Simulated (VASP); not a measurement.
# TmB4 (P4/mmm) in VASP: single point with PBE

Aim: the single point of TmB4 with PBE.

Everything below comes from runs of VASP 6.6.1. Logs are shortened: lines on timing, memory, paths and dates and some standing lists are left out, and cuts for length are marked.

## Step 1: The cell of the first run

Symmetry: P4/mmm, No. 123, tetragonal system. Conventional cell: a = 2.800 Å, b = 2.800 Å, c = 6.304 Å, α = 90.00°, β = 90.00°, γ = 90.00°. Within 3.1 Å of Tm (site symmetry 4/mmm) lie 10 B at 2.34 to 2.88 Å and 4 Tm at 2.80 Å. Within 2.2 Å of B (site symmetry 4mm) lie 5 B at 1.62 to 2.00 Å. Within 2.6 Å of B (site symmetry 4mm) lie 5 B at 2.00 to 2.11 Å.

The cell was built from a structure type or drawn by symmetry, and may not be a known phase.

## Step 2: Single point, PBE

The input, INCAR:

```
SYSTEM = TmB4
PREC = Accurate ; ENCUT = 500
EDIFF = 1E-6 ; ISMEAR = 0
SIGMA = 0.2 ; LREAL = .FALSE.
LASPH = .TRUE. ; NELM = 200
ALGO = Normal ; ISIF = 2
LWAVE = .FALSE. ; LCHARG = .FALSE.
GGA = PE ; NBANDS = 18
GGA_COMPAT = .FALSE. ; LMAXMIX = 6
```

The input, KPOINTS:

```
Automatic mesh
0
G
  5 5 3
  0 0 0
```

The input, POSCAR:

```
TmB4
1.0
    2.8000645767      0.0000000000      0.0000000000
    0.0000000000      2.8000645767      0.0000000000
    0.0000000000      0.0000000000      6.3037173574
Tm B
1 4
Direct
    0.5000000000      0.5000000000      0.0000000000
    0.5000000000      0.5000000000      0.3712671565
    0.5000000000      0.5000000000      0.6287328435
    0.0000000000      0.0000000000      0.6675683491
    0.0000000000      0.0000000000      0.3324316509
```

Potentials or basis: VASP PAW PBE potentials, release 64 (Tm_3, B), 4f in core.

Run with:

```sh
cat potpaw_PBE.64/Tm_3/POTCAR potpaw_PBE.64/B/POTCAR > POTCAR
mpirun -np 1 vasp_std > vasp.out
```

OUTCAR:

```text
SYSTEM = TmB4
   PREC = Accurate
   ENCUT = 500
   EDIFF = 1E-6
   ISMEAR = 0
   LREAL = .FALSE.
   LASPH = .TRUE.
   NELM = 200
   ISIF = 2
   GGA = PE

 ion  position               nearest neighbor table
   1  0.500  0.500  0.000-   2 2.34   3 2.34   4 2.88   5 2.88   4 2.88   5 2.88   4 2.88   5 2.88
                             4 2.88   5 2.88
   2  0.500  0.500  0.371-   3 1.62   5 2.00   5 2.00   5 2.00   5 2.00   1 2.34
   3  0.500  0.500  0.629-   2 1.62   4 2.00   4 2.00   4 2.00   4 2.00   1 2.34
   4  0.000  0.000  0.668-   3 2.00   3 2.00   3 2.00   3 2.00   5 2.11   1 2.88   1 2.88   1 2.88
                             1 2.88
   5  0.000  0.000  0.332-   2 2.00   2 2.00   2 2.00   2 2.00   4 2.11   1 2.88   1 2.88   1 2.88
                             1 2.88

  LATTYP: Found a simple tetragonal cell.
 ALAT       =     2.8000645767
 C/A-ratio  =     2.2512757062

  Lattice vectors:

 A1 = (   2.8000645767,   0.0000000000,   0.0000000000)
 A2 = (   0.0000000000,   2.8000645767,   0.0000000000)
 A3 = (   0.0000000000,   0.0000000000,   6.3037173574)

Analysis of symmetry for initial positions (statically):
=====================================================================
 Subroutine PRICEL returns:
 Original cell was already a primitive cell.

 Routine SETGRP: Setting up the symmetry group for a
 simple tetragonal supercell.

 Subroutine GETGRP returns: Found 16 space group operations
 (whereof 16 operations were pure point group operations)
 out of a pool of 16 trial point group operations.

The static configuration has the point symmetry D_4h.

Analysis of symmetry for dynamics (positions and initial velocities):
=====================================================================
 Subroutine PRICEL returns:
 Original cell was already a primitive cell.

 Routine SETGRP: Setting up the symmetry group for a
 simple tetragonal supercell.

 Subroutine GETGRP returns: Found 16 space group operations
 (whereof 16 operations were pure point group operations)
 out of a pool of 16 trial point group operations.

The dynamic configuration has the point symmetry D_4h.

 Subroutine INISYM returns: Found 16 space group operations
 (whereof 16 operations are pure point group operations),
 and found     1 'primitive' translations

----------------------------------------------------------------------------------------

                                     Primitive cell

  volume of cell :      49.4234

  direct lattice vectors                    reciprocal lattice vectors
     2.800064577  0.000000000  0.000000000     0.357134621  0.000000000  0.000000000
     0.000000000  2.800064577  0.000000000     0.000000000  0.357134621  0.000000000
     0.000000000  0.000000000  6.303717357     0.000000000  0.000000000  0.158636554

  length of vectors
     2.800064577  2.800064577  6.303717357     0.357134621  0.357134621  0.158636554

  position of ions in fractional coordinates (direct lattice)
     0.500000000  0.500000000  0.000000000
     0.500000000  0.500000000  0.371267156
     0.500000000  0.500000000  0.628732844
     0.000000000  0.000000000  0.667568349
     0.000000000  0.000000000  0.332431651

  ion indices of the primitive-cell ions
   primitive index   ion index
                 1           1
                 2           2
                 3           3
                 4           4
                 5           5

----------------------------------------------------------------------------------------

 KPOINTS: Automatic mesh

Automatic generation of k-mesh.
 Grid dimensions read from file:
 generate k-points for:    5    5    3

 Generating k-lattice:

  Cartesian coordinates                     Fractional coordinates (reciprocal lattice)
     0.071426924  0.000000000  0.000000000     0.200000000  0.000000000  0.000000000
     0.000000000  0.071426924  0.000000000     0.000000000  0.200000000  0.000000000
     0.000000000  0.000000000  0.052878851     0.000000000  0.000000000  0.333333333

  Length of vectors
     0.071426924  0.071426924  0.052878851

  Shift w.r.t. Gamma in fractional coordinates (k-lattice)
     0.000000000  0.000000000  0.000000000

 Subroutine IBZKPT returns following result:
 ===========================================

 Found     12 irreducible k-points:

 Following reciprocal coordinates:
            Coordinates               Weight
  0.000000  0.000000  0.000000      1.000000
  0.200000  0.000000  0.000000      4.000000
  0.400000  0.000000  0.000000      4.000000
  0.200000  0.200000  0.000000      4.000000
  0.400000  0.200000  0.000000      8.000000
  0.400000  0.400000  0.000000      4.000000
  0.000000  0.000000  0.333333      2.000000
  0.200000  0.000000  0.333333      8.000000
  0.400000  0.000000  0.333333      8.000000
  0.200000  0.200000  0.333333      8.000000
  0.400000  0.200000  0.333333     16.000000
  0.400000  0.400000  0.333333      8.000000
   k-points           NKPTS =     12   k-points in BZ     NKDIM =     12   number of bands    NBANDS=     18
   number of dos      NEDOS =    301   number of ions     NIONS =      5
   total plane-waves  NPLWV =  19200
   dimension x,y,z NGX =    20 NGY =   20 NGZ =   48
   dimension x,y,z NGXF=    40 NGYF=   40 NGZF=   96
   ions per type =               1   4
   NGX,Y,Z   is equivalent  to a cutoff of  11.87, 11.87, 12.66 a.u.
   NGXF,Y,Z  is equivalent  to a cutoff of  23.75, 23.75, 25.32 a.u.
 SYSTEM =  TmB4
   PREC   = accura    normal or accurate (medium, high low for compatibility)
   ISTART =      0    job   : 0-new  1-cont  2-samecut
   ICHARG =      2    charge: 1-file 2-atom 10-const
   ISPIN  =      1    spin polarized calculation?
   LNONCOLLINEAR =      F non collinear calculations
   LSORBIT =      F    spin-orbit coupling
   LASPH  =      T    aspherical Exc in radial PAW
   ENCUT  =  500.0 eV  36.75 Ry    6.06 a.u.   5.11  5.11 11.49*2*pi/ulx,y,z
   NELM   =    200;   NELMIN=  2; NELMDL= -5     # of ELM steps
   EDIFF  = 0.1E-05   stopping-criterion for ELM
   LREAL  =      F    real-space projection
   EDIFFG = 0.1E-04   stopping-criterion for IOM
   NSW    =      0    number of steps for IOM
   IBRION =     -1    ionic relax: 0-MD 1-quasi-New 2-CG
   NFREE  =      0    steps in history (QN), initial steepest desc. (CG)
   ISIF   =      2    stress and relaxation
   ISYM   =      2    0-nonsym 1-usesym 2-fastsym
   POTIM  = 0.5000    time-step for ionic-motion
   TEBEG  =    0.0;   TEEND  =   0.0 temperature during run
   PSTRESS=    0.0 pullay stress
   NELECT =      21.0000    total number of electrons
   NUPDOWN=      -1.0000    fix difference up-down
   EMIN   =  10.00;   EMAX   =-10.00  energy-range for DOS
   EFERMI =   0.00;   METHOD = LEGACY
   ISMEAR =     0;   SIGMA  =   0.20  broadening in eV -4-tet -1-fermi 0-gaus
   EFERMI_NEDOS =   21; number of points for ismear=-14 and -15
   IALGO  =     38    algorithm
   IMIX   =      4    mixing-type and parameters
     AMIX     =   0.40;   BMIX     =  1.00
     AMIX_MAG =   1.60;   BMIX_MAG =  1.00
  volume/ion in A,a.u.               =       9.88        66.71
  Fermi-wavevector in a.u.,A,eV,Ry     =   1.230751  2.325783 20.609410  1.514749
  Thomas-Fermi vector in A             =   2.365588
   LORBIT       =      0    0 simple, 1 ext, 2 COOP (PROOUT), +10 PAW based schemes
   GGA     = PE    functional components
   LHFCALC =     F    Hartree Fock is set to
   AEXX    =    0.0000 exact exchange contribution
   IVDW    =     0    specifies the selected vdW correction
   LEPSILON=     F    determine dielectric tensor
   LRPA    =     F    only Hartree local field effects (RPA)
 non-spin polarized calculation
 Gauss-broadening in eV      SIGMA  =   0.20
  energy-cutoff  :      500.00
  volume of cell :       49.42
 maximum number of plane-waves:      1271
   NGX = 11   NGY = 11   NGZ = 23

 number of electron      20.9999999 magnetization

 Free energy of the ion-electron system (eV)
  ---------------------------------------------------
  ext. energy  EPLUGINS =         0.00000000
  ---------------------------------------------------
  free energy    TOTEN  =       -26.90555711 eV

  energy without entropy =      -26.87415382  energy(sigma->0) =      -26.88985547

 E-fermi :   5.9451     XC(G=0): -11.8617

 val. band max:        5.8853579966   @ k =   0.4000   0.2000   0.3333
 cond. band min:       6.1922272177   @ k =   0.4000   0.4000   0.0000
 fundamental gap:      0.3068692211
 Fermi energy:         5.9450637366

 k-point     1 :       0.0000    0.0000    0.0000
  band No.  band energies     occupation
      1     -19.0693      2.00000
      2     -17.9589      2.00000
      3     -17.9589      2.00000
      4      -8.3423      2.00000
      5      -3.7063      2.00000
      6      -1.1728      2.00000
[... 10 lines left out ...]
     17      13.6206      0.00000
     18      13.6207      0.00000

 k-point     2 :       0.2000    0.0000    0.0000
  band No.  band energies     occupation
      1     -18.9597      2.00000
      2     -18.7364      2.00000
      3     -17.8902      2.00000
      4      -7.7057      2.00000
      5      -3.2606      2.00000
      6      -0.3321      2.00000
[... 10 lines left out ...]
     17      13.1304      0.00000
     18      13.7766      0.00000

 k-point     3 :       0.4000    0.0000    0.0000
  band No.  band energies     occupation
      1     -19.8313      2.00000
      2     -18.7757      2.00000
      3     -17.7766      2.00000
      4      -5.8427      2.00000
      5      -2.7653      2.00000
      6      -1.9610      2.00000
[... 160 lines left out ...]
 k-point    11 :       0.4000    0.2000    0.3333
  band No.  band energies     occupation
      1     -19.7211      2.00000
      2     -18.6811      2.00000
      3     -18.5002      2.00000
      4      -5.1371      2.00000
      5      -2.2497      2.00000
      6      -1.6771      2.00000
[... 10 lines left out ...]
     17      11.0649      0.00000
     18      12.5778      0.00000

 k-point    12 :       0.4000    0.4000    0.3333
  band No.  band energies     occupation
      1     -19.5494      2.00000
      2     -19.5206      2.00000
      3     -18.5217      2.00000
      4      -3.3823      2.00000
      5      -0.9046      2.00000
      6      -0.1720      2.00000
[... 10 lines left out ...]
     17      13.0041      0.00000
     18      13.8063      0.00000

------------------------ aborting loop because EDIFF is reached ----------------------------------------

  FORCE on cell =-STRESS in cart. coord.  units (eV):
  Direction    XX          YY          ZZ          XY          YZ          ZX
  --------------------------------------------------------------------------------------
  -------------------------------------------------------------------------------------
  Total        0.0723915      0.0723915      0.3224690      0.0000000      0.0000000      0.0000000
  in kB        2.3467430      2.3467430     10.4535961      0.0000000      0.0000000      0.0000000
  external PRESSURE =       5.0490273 kB  Pullay stress =       0.0000000 kB

 VOLUME and BASIS-vectors are now :
 -----------------------------------------------------------------------------
  energy-cutoff  :      500.00
  volume of cell :       49.42
      direct lattice vectors                 reciprocal lattice vectors
     2.800064577  0.000000000  0.000000000     0.357134621  0.000000000  0.000000000
     0.000000000  2.800064577  0.000000000     0.000000000  0.357134621  0.000000000
     0.000000000  0.000000000  6.303717357     0.000000000  0.000000000  0.158636554

 POSITION                                       TOTAL-FORCE (eV/Angst)
 -----------------------------------------------------------------------------------
      1.40003      1.40003      0.00000         0.000000      0.000000     -0.000000
      1.40003      1.40003      2.34036         0.000000      0.000000      0.054569
      1.40003      1.40003      3.96335        -0.000000      0.000000     -0.054569
      0.00000      0.00000      4.20816         0.000000     -0.000000      0.009304
      0.00000      0.00000      2.09556         0.000000     -0.000000     -0.009304
 -----------------------------------------------------------------------------------
    total drift:                               -0.000000     -0.000000     -0.000000

  FREE ENERGIE OF THE ION-ELECTRON SYSTEM (eV)
  ---------------------------------------------------
  free  energy   TOTEN  =       -26.9055571143 eV

  energy  without entropy=      -26.8741538237  energy(sigma->0) =      -26.88985547
```

Run time: 14 s. Hardware: 1 thread of AMD EPYC 7R43 (Zen 3), shared host; peak memory 0.11 GiB.

Results:

```yaml
Free_energy: -26.9056 eV
Pressure: 0.5 GPa
Largest_force: 0.055 eV/Å
Band_gap_on_the_k_mesh: zero (an odd number of electrons rules out a gap without spin polarisation)
```

Forces on the atoms (eV/Å):
```
Tm   0.000  0.000  0.000
B    0.000  0.000  0.055
B    0.000  0.000 -0.055
B    0.000  0.000  0.009
B    0.000  0.000 -0.009
```

Levels at points of the mesh, in eV from the Fermi level:
```csv
k point,band 8,band 9,band 10,band 11,band 12,band 13
"(0.00, 0.00, 0.00)",-1.55,-1.55,-0.56,0.77,0.77,1.75
```

Caveat: the k points lie up to 0.45 Å⁻¹ apart, too coarse for converged energies and pressures of a metal; spin-orbit coupling is left out, which moves the levels of the heavy elements; the 4f electrons are frozen in the core, so they carry no moment and show no levels.
